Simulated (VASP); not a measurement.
# YSb (Pm-3m) in VASP: reference runs

Aim: a first look at YSb with PBE, on the cell as given.

Everything below comes from runs of VASP 6.6.1. Logs are shortened: lines on timing, memory, paths and dates and some standing lists are left out, and cuts for length are marked.

## 1. The structure

Symmetry: Pm-3m, No. 221, cubic system. The conventional cell has a = 3.802 Å, b = 3.802 Å, c = 3.802 Å, α = 90.00°, β = 90.00°, γ = 90.00°. Y (site symmetry m-3m) has 8 Sb at 3.29 Å as nearest neighbours. Around Sb (site symmetry m-3m) lie 8 Y at 3.29 Å.

The cell was built by a generator and needn't be a form met in nature.

## 2. Single point, PBE

INCAR reads:

```
PREC = Accurate ; ENCUT = 520
EDIFF = 1E-7 ; ISMEAR = -1
SIGMA = 0.05 ; LREAL = F
LASPH = T ; NELM = 60
ALGO = Normal ; ISIF = 2
LWAVE = F ; LCHARG = F
GGA = PE ; NBANDS = 15
```

KPOINTS reads:

```
regular mesh
0
Gamma
  7 7 7
```

POSCAR reads:

```
YSb
1.0
    3.8023100000      0.0000000000      0.0000000000
    0.0000000000      3.8023100000      0.0000000000
    0.0000000000      0.0000000000      3.8023100000
Y Sb
1 1
Direct
    0.5000000000      0.5000000000      0.5000000000
    0.0000000000      0.0000000000      0.0000000000
```

Potentials or basis: VASP PAW PBE potentials, release 64 (Y_sv, Sb).

On the command line:

```
> cat potpaw_PBE.64/Y_sv/POTCAR potpaw_PBE.64/Sb/POTCAR > POTCAR
> mpirun -np 1 vasp_std > vasp.out
```

OUTCAR:

```text
PREC = Accurate
   ENCUT = 520
   EDIFF = 1E-7
   ISMEAR = -1
   LREAL = F
   LASPH = T
   NELM = 60
   ISIF = 2
   GGA = PE

 ion  position               nearest neighbor table
   1  0.500  0.500  0.500-   2 3.29   2 3.29   2 3.29   2 3.29   2 3.29   2 3.29   2 3.29   2 3.29

   2  0.000  0.000  0.000-   1 3.29   1 3.29   1 3.29   1 3.29   1 3.29   1 3.29   1 3.29   1 3.29

  LATTYP: Found a simple cubic cell.
 ALAT       =     3.8023100000

  Lattice vectors:

 A1 = (   3.8023100000,   0.0000000000,   0.0000000000)
 A2 = (   0.0000000000,   3.8023100000,   0.0000000000)
 A3 = (   0.0000000000,   0.0000000000,   3.8023100000)

Analysis of symmetry for initial positions (statically):
=====================================================================
 Subroutine PRICEL returns:
 Original cell was already a primitive cell.

 Routine SETGRP: Setting up the symmetry group for a
 simple cubic supercell.

 Subroutine GETGRP returns: Found 48 space group operations
 (whereof 48 operations were pure point group operations)
 out of a pool of 48 trial point group operations.

The static configuration has the point symmetry O_h .

Analysis of symmetry for dynamics (positions and initial velocities):
=====================================================================
 Subroutine PRICEL returns:
 Original cell was already a primitive cell.

 Routine SETGRP: Setting up the symmetry group for a
 simple cubic supercell.

 Subroutine GETGRP returns: Found 48 space group operations
 (whereof 48 operations were pure point group operations)
 out of a pool of 48 trial point group operations.

The dynamic configuration has the point symmetry O_h .

 Subroutine INISYM returns: Found 48 space group operations
 (whereof 48 operations are pure point group operations),
 and found     1 'primitive' translations

----------------------------------------------------------------------------------------

                                     Primitive cell

  volume of cell :      54.9721

  direct lattice vectors                    reciprocal lattice vectors
     3.802310000  0.000000000  0.000000000     0.262998020  0.000000000  0.000000000
     0.000000000  3.802310000  0.000000000     0.000000000  0.262998020  0.000000000
     0.000000000  0.000000000  3.802310000     0.000000000  0.000000000  0.262998020

  length of vectors
     3.802310000  3.802310000  3.802310000     0.262998020  0.262998020  0.262998020

  position of ions in fractional coordinates (direct lattice)
     0.500000000  0.500000000  0.500000000
     0.000000000  0.000000000  0.000000000

  ion indices of the primitive-cell ions
   primitive index   ion index
                 1           1
                 2           2

----------------------------------------------------------------------------------------

 KPOINTS: regular mesh

Automatic generation of k-mesh.
 Grid dimensions read from file:
 generate k-points for:    7    7    7

 Generating k-lattice:

  Cartesian coordinates                     Fractional coordinates (reciprocal lattice)
     0.037571146  0.000000000  0.000000000     0.142857143  0.000000000  0.000000000
     0.000000000  0.037571146  0.000000000     0.000000000  0.142857143  0.000000000
     0.000000000  0.000000000  0.037571146     0.000000000  0.000000000  0.142857143

  Length of vectors
     0.037571146  0.037571146  0.037571146

  Shift w.r.t. Gamma in fractional coordinates (k-lattice)
     0.000000000  0.000000000  0.000000000

 Subroutine IBZKPT returns following result:
 ===========================================

 Found     20 irreducible k-points:

 Following reciprocal coordinates:
            Coordinates               Weight
  0.000000  0.000000  0.000000      1.000000
  0.142857  0.000000  0.000000      6.000000
  0.285714  0.000000  0.000000      6.000000
  0.428571  0.000000  0.000000      6.000000
  0.142857  0.142857  0.000000     12.000000
  0.285714  0.142857  0.000000     24.000000
[... 12 lines left out ...]
  0.428571  0.428571  0.285714     24.000000
  0.428571  0.428571  0.428571      8.000000
   k-points           NKPTS =     20   k-points in BZ     NKDIM =     20   number of bands    NBANDS=     15
   number of dos      NEDOS =    301   number of ions     NIONS =      2
   total plane-waves  NPLWV =  21952
   dimension x,y,z NGX =    28 NGY =   28 NGZ =   28
   dimension x,y,z NGXF=    56 NGYF=   56 NGZF=   56
   ions per type =               1   1
   NGX,Y,Z   is equivalent  to a cutoff of  12.24, 12.24, 12.24 a.u.
   NGXF,Y,Z  is equivalent  to a cutoff of  24.48, 24.48, 24.48 a.u.
 SYSTEM =  unknown system
   PREC   = accura    normal or accurate (medium, high low for compatibility)
   ISTART =      0    job   : 0-new  1-cont  2-samecut
   ICHARG =      2    charge: 1-file 2-atom 10-const
   ISPIN  =      1    spin polarized calculation?
   LNONCOLLINEAR =      F non collinear calculations
   LSORBIT =      F    spin-orbit coupling
   LASPH  =      T    aspherical Exc in radial PAW
   ENCUT  =  520.0 eV  38.22 Ry    6.18 a.u.   7.07  7.07  7.07*2*pi/ulx,y,z
   NELM   =     60;   NELMIN=  2; NELMDL= -5     # of ELM steps
   EDIFF  = 0.1E-06   stopping-criterion for ELM
   LREAL  =      F    real-space projection
   EDIFFG = 0.1E-05   stopping-criterion for IOM
   NSW    =      0    number of steps for IOM
   IBRION =     -1    ionic relax: 0-MD 1-quasi-New 2-CG
   NFREE  =      0    steps in history (QN), initial steepest desc. (CG)
   ISIF   =      2    stress and relaxation
   ISYM   =      2    0-nonsym 1-usesym 2-fastsym
   POTIM  = 0.5000    time-step for ionic-motion
   TEBEG  =    0.0;   TEEND  =   0.0 temperature during run
   PSTRESS=    0.0 pullay stress
   NELECT =      16.0000    total number of electrons
   NUPDOWN=      -1.0000    fix difference up-down
   EMIN   =  10.00;   EMAX   =-10.00  energy-range for DOS
   EFERMI =   0.00;   METHOD = LEGACY
   ISMEAR =    -1;   SIGMA  =   0.05  broadening in eV -4-tet -1-fermi 0-gaus
   EFERMI_NEDOS =   21; number of points for ismear=-14 and -15
   IALGO  =     38    algorithm
   IMIX   =      4    mixing-type and parameters
     AMIX     =   0.40;   BMIX     =  1.00
     AMIX_MAG =   1.60;   BMIX_MAG =  1.00
  volume/ion in A,a.u.               =      27.49       185.49
  Fermi-wavevector in a.u.,A,eV,Ry     =   1.084927  2.050215 16.014972  1.177067
  Thomas-Fermi vector in A             =   2.221029
   LORBIT       =      0    0 simple, 1 ext, 2 COOP (PROOUT), +10 PAW based schemes
   GGA     = PE    functional components
   LHFCALC =     F    Hartree Fock is set to
   AEXX    =    0.0000 exact exchange contribution
   IVDW    =     0    specifies the selected vdW correction
   LEPSILON=     F    determine dielectric tensor
   LRPA    =     F    only Hartree local field effects (RPA)
 non-spin polarized calculation
  energy-cutoff  :      520.00
  volume of cell :       54.97
 maximum number of plane-waves:      1495
   NGX = 15   NGY = 15   NGZ = 15

 number of electron      15.9999996 magnetization

 Free energy of the ion-electron system (eV)
  ---------------------------------------------------
  ext. energy  EPLUGINS =         0.00000000
  ---------------------------------------------------
  free energy    TOTEN  =       -12.21180417 eV

  energy without entropy =      -12.19251913  energy(sigma->0) =      -12.20216165

 E-fermi :   6.2480     XC(G=0): -10.0954

 val. band max:        6.2331137588   @ k =   0.1429   0.1429   0.0000
 cond. band min:       6.2542087678   @ k =   0.4286   0.0000   0.0000
 fundamental gap:      0.0210950090
 Fermi energy:         6.2479535829

 k-point     1 :       0.0000    0.0000    0.0000
  band No.  band energies     occupation
      1     -36.9591      2.00000
      2     -16.8684      2.00000
      3     -16.8684      2.00000
      4     -16.8684      2.00000
      5      -4.3270      2.00000
      6       5.5800      2.00000
      7       5.5800      2.00000
      8       6.5892      0.00217
      9       6.5892      0.00217
     10       6.5892      0.00217
     11       9.2883      0.00000
     12       9.2883      0.00000
     13       9.2883      0.00000
     14       9.4327      0.00000
     15      14.8108      0.00000

 k-point     2 :       0.1429    0.0000    0.0000
  band No.  band energies     occupation
      1     -36.9571      2.00000
      2     -16.9057      2.00000
      3     -16.8646      2.00000
      4     -16.8646      2.00000
      5      -4.1278      2.00000
      6       4.4092      2.00000
      7       5.6914      1.99997
      8       6.3306      0.32154
      9       6.3306      0.32154
     10       6.9723      0.00000
     11       9.3223      0.00000
     12       9.6731      0.00000
     13       9.6731      0.00000
     14      10.5086      0.00000
     15      13.7545      0.00000

 k-point     3 :       0.2857    0.0000    0.0000
  band No.  band energies     occupation
      1     -36.9526      2.00000
      2     -16.9882      2.00000
      3     -16.8562      2.00000
      4     -16.8562      2.00000
      5      -3.5965      2.00000
      6       2.5820      2.00000
      7       5.8716      1.99892
      8       5.8716      1.99892
      9       5.9761      1.99134
     10       8.1159      0.00000
     11       9.4014      0.00000
     12      10.5911      0.00000
     13      10.5911      0.00000
     14      11.6957      0.00000
     15      12.2942      0.00000
[... 271 lines left out ...]
 k-point    19 :       0.4286    0.4286    0.2857
  band No.  band energies     occupation
      1     -36.9330      2.00000
      2     -17.0039      2.00000
      3     -17.0023      2.00000
      4     -16.9374      2.00000
      5      -1.9435      2.00000
      6       2.7608      2.00000
      7       2.7780      2.00000
      8       4.1329      2.00000
      9       7.0176      0.00000
     10       8.2243      0.00000
     11       8.3201      0.00000
     12      10.7701      0.00000
     13      11.4607      0.00000
     14      12.1513      0.00000
     15      12.9652      0.00000

 k-point    20 :       0.4286    0.4286    0.4286
  band No.  band energies     occupation
      1     -36.9296      2.00000
      2     -16.9947      2.00000
      3     -16.9925      2.00000
      4     -16.9925      2.00000
      5      -1.4720      2.00000
      6       2.5844      2.00000
      7       2.5844      2.00000
      8       2.9473      2.00000
      9       8.2609      0.00000
     10       8.6026      0.00000
     11       8.6026      0.00000
     12      11.1049      0.00000
     13      11.1049      0.00000
     14      12.4131      0.00000
     15      12.6081      0.00000

------------------------ aborting loop because EDIFF is reached ----------------------------------------

  FORCE on cell =-STRESS in cart. coord.  units (eV):
  Direction    XX          YY          ZZ          XY          YZ          ZX
  --------------------------------------------------------------------------------------
  -------------------------------------------------------------------------------------
  Total        0.0544775      0.0544775      0.0544775     -0.0000000      0.0000000     -0.0000000
  in kB        1.5877612      1.5877612      1.5877612     -0.0000000      0.0000000     -0.0000000
  external PRESSURE =       1.5877612 kB  Pullay stress =       0.0000000 kB

 VOLUME and BASIS-vectors are now :
 -----------------------------------------------------------------------------
  energy-cutoff  :      520.00
  volume of cell :       54.97
      direct lattice vectors                 reciprocal lattice vectors
     3.802310000  0.000000000  0.000000000     0.262998020  0.000000000  0.000000000
     0.000000000  3.802310000  0.000000000     0.000000000  0.262998020  0.000000000
     0.000000000  0.000000000  3.802310000     0.000000000  0.000000000  0.262998020

 POSITION                                       TOTAL-FORCE (eV/Angst)
 -----------------------------------------------------------------------------------
      1.90115      1.90115      1.90115         0.000000      0.000000      0.000000
      0.00000      0.00000      0.00000         0.000000      0.000000      0.000000
 -----------------------------------------------------------------------------------
    total drift:                                0.000000      0.000000      0.000000

  FREE ENERGIE OF THE ION-ELECTRON SYSTEM (eV)
  ---------------------------------------------------
  free  energy   TOTEN  =       -12.2118041659 eV

  energy  without entropy=      -12.1925191285  energy(sigma->0) =      -12.20216165
```

Run time: 25 s. Hardware: 1 thread of AMD EPYC 7R43 (Zen 3), shared host; peak memory 0.14 GiB.

Results:

* Free energy: -12.2118 eV
* Pressure: 0.2 GPa
* Band gap on the k mesh: none (metal or under the smearing width)

Levels at points of the mesh, in eV from the Fermi level:
```tsv
k point	band 5	band 6	band 7	band 8	band 9	band 10	band 11	band 12
(0.00, 0.00, 0.00)	-10.57	-0.67	-0.67	0.34	0.34	0.34	3.04	3.04
```

The run has no spin-orbit coupling, so splittings on Sb are missing.
